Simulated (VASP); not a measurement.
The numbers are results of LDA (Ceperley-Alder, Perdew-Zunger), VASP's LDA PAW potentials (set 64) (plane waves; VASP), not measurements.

A VASP calculation is set up with these files.

INCAR:
```
! general
SYSTEM  = TaC
PREC    = Accurate
ENCUT   = 520
LREAL   = .FALSE.
LASPH   = .TRUE.
ICHARG  = 11

! electronic loop
EDIFF   = 1E-7
NELM    = 100
ALGO    = Normal
LMAXMIX = 6

! smearing
ISMEAR  = 0
SIGMA   = 0.05

! output
LWAVE   = .FALSE.
LCHARG  = .FALSE.
LORBIT  = 11
```

KPOINTS:
```
k-points along high-symmetry lines
15
Line-mode
Reciprocal
  0.000000   0.000000   0.000000 ! GAMMA
  0.500000   0.000000   0.500000 ! X

  0.500000   0.000000   0.500000 ! X
  0.625000   0.250000   0.625000 ! U

  0.375000   0.375000   0.750000 ! K
  0.000000   0.000000   0.000000 ! GAMMA

  0.000000   0.000000   0.000000 ! GAMMA
  0.500000   0.500000   0.500000 ! L

  0.500000   0.500000   0.500000 ! L
  0.500000   0.250000   0.750000 ! W

  0.500000   0.250000   0.750000 ! W
  0.500000   0.000000   0.500000 ! X
```

File POSCAR:
```
TaC
1.0
  0.0000000000   2.2106966689   2.2106966689
  2.2106966689   0.0000000000   2.2106966689
  2.2106966689   2.2106966689   0.0000000000
Ta C
1 1
Direct
  0.0000000000   0.0000000000   0.0000000000
  0.5000000000   0.5000000000   0.5000000000
```

POTCAR, in this order: Ta_pv C (LDA.64 set). Program: vasp_std. Read from the step before: CHGCAR.

The run wrote:

OSZICAR:
```
       N       E                     dE             d eps       ncg     rms          rms(c)
DAV:   1     0.809508490311E+02    0.80951E+02   -0.84530E+03  1980   0.134E+03
DAV:   2    -0.182368232265E+02   -0.99188E+02   -0.95139E+02  2263   0.317E+02
DAV:   3    -0.212313929041E+02   -0.29946E+01   -0.28565E+01  2570   0.471E+01
DAV:   4    -0.212917912637E+02   -0.60398E-01   -0.59246E-01  2308   0.565E+00
DAV:   5    -0.212935114409E+02   -0.17202E-02   -0.17172E-02  2647   0.671E-01
DAV:   6    -0.212935497635E+02   -0.38323E-04   -0.38316E-04  2381   0.774E-02
DAV:   7    -0.212935513423E+02   -0.15789E-05   -0.15789E-05  2663   0.102E-02
DAV:   8    -0.212935513833E+02   -0.40920E-07   -0.41838E-07  1845   0.163E-03
   1 F= -.21293551E+02 E0= -.21292997E+02  d E =-.110911E-02
```

**OUTCAR**
```
 val. band max:        7.8472672655   @ k =   0.0357   0.0357   0.0357

 cond. band min:       7.9056060829   @ k =   0.1339   0.1339   0.2679



 k-point     1 :       0.0000    0.0000    0.0000
  band No.  band energies     occupation
      1     -26.2478      2.00000
      2     -26.2478      2.00000
      3     -26.2478      2.00000
      4      -6.2408      2.00000
      5       7.1289      2.00000
      6       7.1289      2.00000
      7       7.1289      2.00000
      8       8.0942      0.00000
      9       8.0942      0.00000
     10       8.0942      0.00000
     11       9.1902      0.00000

 k-point     2 :       0.0357    0.0000    0.0357
  band No.  band energies     occupation
      1     -26.2578      2.00000
      2     -26.2513      2.00000
      3     -26.2513      2.00000
      4      -6.1903      2.00000
      5       6.9752      2.00000
      6       6.9752      2.00000
      7       7.0657      2.00000
      8       7.3622      2.00000
      9       8.3159      0.00000
     10       8.3159      0.00000
     11       9.2113      0.00000

 k-point     3 :       0.0714    0.0000    0.0714
  band No.  band energies     occupation
      1     -26.2872      2.00000
      2     -26.2617      2.00000
      3     -26.2617      2.00000
      4      -6.0418      2.00000
      5       6.3059      2.00000
      6       6.7040      2.00000
      7       6.7040      2.00000
      8       6.8859      2.00000
      9       8.7883      0.00000
     10       8.7883      0.00000
     11       9.2741      0.00000

 k-point     4 :       0.1071    0.0000    0.1071
  band No.  band energies     occupation
      1     -26.3338      2.00000
      2     -26.2784      2.00000
      3     -26.2784      2.00000
      4      -5.8044      2.00000
      5       5.2874      2.00000
      6       6.4579      2.00000
      7       6.4579      2.00000
      8       6.6138      2.00000
      9       9.3594      0.00000
     10       9.3594      0.00000
...
```

The density is held fixed in this step, so its total energy and stress have no physical meaning. Unless said otherwise, spin-orbit coupling is left out, though it shifts the bands of the heavy elements here.

The compound is TaC in the rock salt structure. It was relaxed first. The electron count is odd and the run is not spin-polarised, which forces a metal.
